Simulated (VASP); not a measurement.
A run of VASP 6.6.1 is set up as follows.

Contents of POSCAR:

```
GdBr3
1.0
    0.0000000000      3.4054439100      3.4054439100
    3.4054439100      0.0000000000      3.4054439100
    3.4054439100      3.4054439100      0.0000000000
Gd Br
1 3
Direct
    0.0000000000      0.0000000000      0.0000000000
    0.5000000000      0.5000000000      0.5000000000
    0.2500000000      0.2500000000      0.2500000000
    0.7500000000      0.7500000000      0.7500000000
```

Contents of INCAR.step1:

```
ALGO     = Normal         # electronic algorithm
EDIFF    = 1E-4           # SCF threshold, eV
ENCUT    = 520            # plane-wave cutoff, eV
GGA      = PE             # functional
ISMEAR   = 0              # smearing method
ISPIN    = 2              # spin polarisation
LASPH    = True           # aspherical terms in the spheres
LCHARG   = False          # write CHGCAR
LMAXMIX  = 6              # l up to which the mixer works
LREAL    = False          # projectors in reciprocal space
LWAVE    = True           # write WAVECAR
MAGMOM   = 7 0 0 0        # initial moments
NBANDS   = 32             # bands
NELM     = 150            # most SCF steps
PREC     = Accurate       # precision mode
SIGMA    = 0.05           # smearing width, eV
```

File INCAR.step2:

```
ALGO     = Normal         # electronic algorithm
EDIFF    = 1E-6           # SCF threshold, eV
ENCUT    = 520            # plane-wave cutoff, eV
ISIF     = 2              # what is computed and relaxed
ISMEAR   = 0              # smearing method
ISPIN    = 2              # spin polarisation
ISTART   = 1            
LASPH    = True           # aspherical terms in the spheres
LCHARG   = False          # write CHGCAR
LMAXMIX  = 6              # l up to which the mixer works
LMIXTAU  = True         
LORBIT   = 11             # projections on sites
LREAL    = False          # projectors in reciprocal space
LWAVE    = False          # write WAVECAR
MAGMOM   = 7 0 0 0        # initial moments
METAGGA  = R2SCAN         # meta-GGA
NBANDS   = 32             # bands
NELM     = 150            # most SCF steps
PREC     = Accurate       # precision mode
SIGMA    = 0.05           # smearing width, eV
```

KPOINTS

```
k-points
0
Gamma
  5 5 5
```

Potentials or basis: VASP PAW PBE potentials, release 64 (Gd, Br).

The run is started by

```sh
$ cat potpaw_PBE.64/Gd/POTCAR potpaw_PBE.64/Br/POTCAR > POTCAR
$ cp INCAR.step1 INCAR
$ mpirun -np 1 vasp_std > vasp.out
$ cp INCAR.step2 INCAR
$ mpirun -np 1 vasp_std > vasp.out
```

Task: Predict the site moments.

Result: Gd +6.75; Br -0.01, -0.02 μB.

Task: Estimate the band gap on the k mesh.

Result: 1.53 eV, indirect (least direct gap 2.06 eV).

Task: Estimate the net moment.

Result: 7.00 μB per cell.

Caveat: spin-orbit coupling is left out, which moves the levels of the heavy elements; without U or exact exchange the f levels are misplaced, which can shift volumes. A k mesh can miss the band edges.

A run of the r2SCAN single point behind this (4 atoms in its input) took 2.4 min of wall time on one MPI rank of Intel Xeon 6975P-C (Granite Rapids). The host was shared, so the time is rough.
